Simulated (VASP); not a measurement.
All values below come from PBE GGA, VASP's PBE PAW potentials (set 64) (plane waves; VASP).

Input for VASP

### KPOINTS
```
Automatic mesh
0
G
 16 16 16
```

**POSCAR**
```
Ni
1
    0.0000000000     1.7554010000     1.7979990000
    1.7951370000     0.0000000000     1.7979990000
    1.7951370000     1.7554010000     0.0000000000
Ni
1
Direct
  0.0000000000   0.0000000000   0.0000000000
```

**INCAR**
```
SYSTEM = Ni
PREC = Accurate
ENCUT = 400
EDIFF = 1E-6
NELM = 100
ALGO = Normal
LREAL = .FALSE.
LASPH = .TRUE.
ISMEAR = 1
SIGMA = 0.1
GGA = PE
LMAXMIX = 4
ISPIN = 2
MAGMOM = 0.8
LORBIT = 10
LWAVE = .FALSE.
LCHARG = .FALSE.
ISIF = 2
NUPDOWN = 2
```

POTCAR, in this order: Ni (PBE.64 set). Program: vasp_std.

Output of the run:

### OUTCAR
```
 ion  position               nearest neighbor table
   1  0.000  0.000  0.000-
  LATTYP: Found a face centered orthorhombic cell.
 ALAT       =     3.5108020000
 B/A-ratio  =     1.0226364232
 C/A-ratio  =     1.0242668199
 Subroutine PRICEL returns:
 Original cell was already a primitive cell.
 Subroutine GETGRP returns: Found  8 space group operations
The static configuration has the point symmetry D_2h.
The dynamic configuration has the point symmetry D_2h.
The overall configuration has the point symmetry D_2h.
 Subroutine INISYM returns: Found  8 space group operations
 Subroutine IBZKPT returns following result:
 Found    621 irreducible k-points:

 Following reciprocal coordinates:
            Coordinates               Weight
  0.000000  0.000000  0.000000      1.000000
  0.062500  0.000000  0.000000      8.000000
  0.125000  0.000000  0.000000      8.000000
  0.187500  0.000000  0.000000      8.000000
  0.250000  0.000000  0.000000      8.000000
  0.312500  0.000000  0.000000      8.000000
  0.375000  0.000000  0.000000      8.000000
...
```

OSZICAR:
```
       N       E                     dE             d eps       ncg     rms          rms(c)
DAV:   1     0.204417943579E+02    0.20442E+02   -0.40853E+03 23212   0.116E+03
DAV:   2    -0.488380377660E+01   -0.25326E+02   -0.24383E+02 22525   0.152E+02
DAV:   3    -0.520317612439E+01   -0.31937E+00   -0.31829E+00 25196   0.220E+01
DAV:   4    -0.520618618190E+01   -0.30101E-02   -0.30098E-02 25036   0.190E+00
DAV:   5    -0.520626759177E+01   -0.81410E-04   -0.81408E-04 25240   0.263E-01    0.158E+01
DAV:   6    -0.396520223005E+01    0.12411E+01   -0.19643E+01 23619   0.846E+01    0.996E+00
DAV:   7    -0.380353067598E+01    0.16167E+00   -0.13884E+00 23704   0.226E+01    0.402E+00
DAV:   8    -0.378696324329E+01    0.16567E-01   -0.66707E-03 26951   0.115E+00    0.208E+00
DAV:   9    -0.377813329716E+01    0.88299E-02   -0.24643E-03 26652   0.662E-01    0.360E-01
DAV:  10    -0.377716476400E+01    0.96853E-03   -0.17716E-03 28656   0.575E-01    0.112E-01
DAV:  11    -0.377702052438E+01    0.14424E-03   -0.43781E-04 32174   0.236E-01    0.507E-02
DAV:  12    -0.377702546417E+01   -0.49398E-05   -0.15878E-05 23668   0.647E-02    0.279E-02
DAV:  13    -0.377702492482E+01    0.53935E-06   -0.71118E-07 12193   0.129E-02
   1 F= -.37770249E+01 E0= -.37771635E+01  d E =0.415707E-03  mag=     2.0002
```

File OUTCAR:
```
------------------------ aborting loop because EDIFF is reached ----------------------------------------
  FORCE on cell =-STRESS in cart. coord.  units (eV):
  Direction    XX          YY          ZZ          XY          YZ          ZX
  --------------------------------------------------------------------------------------
  Total        1.1229304      1.3406543      1.1056274      0.0000000      0.0000000      0.0000000
  in kB      158.7705896    189.5544619    156.3241142      0.0000000      0.0000000      0.0000000
  external PRESSURE =     168.2163886 kB  Pullay stress =       0.0000000 kB
  volume of cell :       11.33
      direct lattice vectors                 reciprocal lattice vectors
     0.000000000  1.755401000  1.797999000    -0.278530274  0.284835203  0.278086918
     1.795137000  0.000000000  1.797999000     0.278530274 -0.284835203  0.278086918
     1.795137000  1.755401000  0.000000000     0.278530274  0.284835203 -0.278086918
 POSITION                                       TOTAL-FORCE (eV/Angst)
 -----------------------------------------------------------------------------------
      0.00000      0.00000      0.00000         0.000000      0.000000      0.000000
 -----------------------------------------------------------------------------------
    total drift:                                0.000000      0.000000      0.000000
  FREE ENERGIE OF THE ION-ELECTRON SYSTEM (eV)
  ---------------------------------------------------
  free  energy   TOTEN  =        -3.7770249248 eV

  energy  without entropy=       -3.7774406319  energy(sigma->0) =       -3.77716349

 total charge

# of ion       s       p       d       tot
------------------------------------------
    1        0.527   0.617   8.024   9.168

 magnetization (x)

# of ion       s       p       d       tot
------------------------------------------
    1        0.074   0.220   1.570   1.864
```
(Selected blocks of OUTCAR.)

### OUTCAR
```
 val. band max:       13.6846261542   @ k =  -0.1875   0.3125   0.5000

 cond. band min:       7.9585315492   @ k =  -0.4375   0.0625   0.0625


 Fermi energy:        13.6984476271

 spin component 1

 k-point     1 :       0.0000    0.0000    0.0000
  band No.  band energies     occupation
      1      -0.3655      1.00000
      2       5.1096      1.00000
      3       5.1179      1.00000
      4       5.2257      1.00000
      5       6.0562      1.00000
      6       6.1633      1.00000
      7      31.7721      0.00000
      8      35.2162      0.00000
      9      35.2289      0.00000

 k-point     2 :       0.0625    0.0000    0.0000
  band No.  band energies     occupation
      1      -0.2176      1.00000
      2       5.0981      1.00000
      3       5.1441      1.00000
      4       5.2390      1.00000
      5       6.0464      1.00000
      6       6.1496      1.00000
      7      31.1412      0.00000
      8      33.5519      0.00000
      9      34.8051      0.00000

 k-point     3 :       0.1250    0.0000    0.0000
  band No.  band energies     occupation
      1       0.2171      1.00000
      2       5.0320      1.00000
      3       5.2176      1.00000
      4       5.3003      1.00000
      5       6.0326      1.00000
      6       6.1218      1.00000
      7      28.5487      0.00000
      8      32.6855      0.00000
      9      34.1009      0.00000

 k-point     4 :       0.1875    0.0000    0.0000
  band No.  band energies     occupation
      1       0.9054      1.00000
      2       4.9535      1.00000
      3       5.2841      1.00000
      4       5.3721      1.00000
      5       6.0613      1.00000
      6       6.1213      1.00000
      7      25.3332      0.00000
      8      32.2859      0.00000
      9      33.3550      0.00000

 k-point     5 :       0.2500    0.0000    0.0000
  band No.  band energies     occupation
      1       1.7593      1.00000
...
```

The crystal is fcc Ni with its cell strained to face-centred orthorhombic and not relaxed at this level. NUPDOWN holds the total moment at 2 μB, well above that of ferromagnetic Ni's ground state, so the energy, stress and bands are those of a constrained state. The run is one of a series of settings (NUPDOWN = 2 against the base run), some of them coarse on purpose.
